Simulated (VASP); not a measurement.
**MgTiNO (an interface model): work function with PBEsol**

MgTiNO (an interface model):

```
Mg O Ti N
1.0
     2.97542    0.00000    0.00000
     0.00000    2.97542    0.00000
     0.00000    0.00000   26.80221
Mg O Ti N
4 4 4 4
Cartesian
  0.0000 2.9754 6.0189
  1.4877 1.4877 8.0997
  0.0000 2.9754 10.2120
  1.4877 1.4877 12.3258
  1.4877 1.4877 5.9716
  0.0000 2.9754 8.1074
  1.4877 1.4877 10.2114
  0.0000 2.9754 12.3204
  0.0000 2.9754 14.5755
  1.4877 1.4877 16.6187
  0.0000 2.9754 18.6788
  1.4877 1.4877 20.7000
  1.4877 1.4877 14.4754
  0.0000 2.9754 16.5979
  1.4877 1.4877 18.7275
  0.0000 2.9754 20.8626
```

The cell was built by a generator and needn't be a form met in nature.

| Property | Result |
| --- | --- |
| Program | VASP 6.6.1 |
| Task | work function |
| Functional | PBEsol |
| Potentials or basis | VASP PAW PBE potentials, release 64 (Mg, O, Ti_sv, N) |
| Cutoff | 520 eV |
| k mesh | 11 × 11 × 1 |
| Occupations | methfessel-paxton, width 0.1 eV |
| Spin | no spin polarisation |
| Dipole correction | yes |
| Further INCAR settings | ALGO = Normal; EDIFF = 1e-07 |

```yaml
Largest_force: 0.013 eV/Å
Band_gap_on_the_k_mesh: none (metal or under the smearing width)
Work_function_of_the_upper_face: 2.88 eV
Work_function_of_the_lower_face: 1.72 eV
```

Forces on the atoms (eV/Å):
```
Mg   0.000  0.000  0.005
Mg   0.000  0.000  0.001
Mg   0.000  0.000  0.011
Mg   0.000  0.000  0.002
O    0.000  0.000 -0.005
O    0.000  0.000  0.005
O    0.000  0.000  0.005
O    0.000  0.000  0.005
Ti   0.000  0.000 -0.008
Ti   0.000  0.000 -0.008
Ti   0.000  0.000  0.001
Ti   0.000  0.000 -0.007
N    0.000  0.000  0.004
N    0.000  0.000 -0.001
N    0.000  0.000 -0.013
N    0.000  0.000  0.005
```

Levels at points of the mesh, in eV from the Fermi level:
```csv
k point,band 48,band 49,band 50,band 51,band 52,band 53
"(0.00, 0.00, 0.00)",-2.44,-2.06,-2.06,-1.52,-0.80,-0.25
```

Wall time 2.9 min on 4 MPI ranks on Intel(R) Xeon(R) Platinum 8559C (Emerald Rapids), on a shared host, peak memory 0.49 GiB a rank.

Caveat: the PAW data sets were made with another functional, which shifts forces and pressure a little; semilocal functionals often make such compounds metallic where correlation or magnetic order opens a gap, which also shifts bond lengths.
